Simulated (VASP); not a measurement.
Method: PBE GGA, VASP's PBE PAW potentials (set 64) (plane waves; VASP 6.6.1).

A VASP calculation is set up with these files.

**POSCAR**
```
Zn
9.7066790
  0.1376015118  -0.2383328541   0.0000000000
  0.1376015118   0.2383328541   0.0000000000
  0.0000000000   0.0000000000   0.5000000112
Zn
2
Cartesian
  0.1376015118   0.0820199898   0.1250000028
  0.1376015118  -0.0794444436   0.3750000084
```

KPOINTS:
```
kpoints
0
G
 14 14 8
```

INCAR:
```
SYSTEM = Zn
PREC = Accurate; ENCUT = 480; LREAL = F
LASPH = T
EDIFF = 1E-7; NELM = 100; ALGO = Normal
LMAXMIX = 4
ISMEAR = 1; SIGMA = 0.1
GGA = PE
ISIF = 2
LWAVE = F; LCHARG = F
```

POTCAR, in this order: Zn (PBE.64 set). Program: vasp_std.

Q: Predict the energy per atom (σ→0), band gap (on the k-mesh).

A: 
```yaml
energy per atom (σ→0): -1.105 eV/atom
band gap (on the k-mesh): none (metal, semimetal or under 0.01 eV)
```

OSZICAR:
```
...
DAV:   7    -0.221558089385E+01    0.91264E-02   -0.29915E-02 11456   0.322E+00    0.158E+00
DAV:   8    -0.221108857213E+01    0.44923E-02   -0.17714E-03 12344   0.717E-01    0.464E-02
DAV:   9    -0.221109323460E+01   -0.46625E-05   -0.25334E-04 12696   0.244E-01    0.336E-02
DAV:  10    -0.221109586220E+01   -0.26276E-05   -0.25360E-05 10104   0.704E-02    0.289E-03
DAV:  11    -0.221109563374E+01    0.22846E-06   -0.13978E-07  9576   0.478E-03    0.175E-03
DAV:  12    -0.221109528085E+01    0.35289E-06   -0.30463E-08  5752   0.357E-03    0.103E-04
DAV:  13    -0.221109527991E+01    0.94042E-09   -0.82799E-09  5336   0.934E-04
   1 F= -.22110953E+01 E0= -.22109456E+01  d E =-.448899E-03
```

The compound is Zn in the hcp structure. This cell was strained or had an atom moved on purpose.
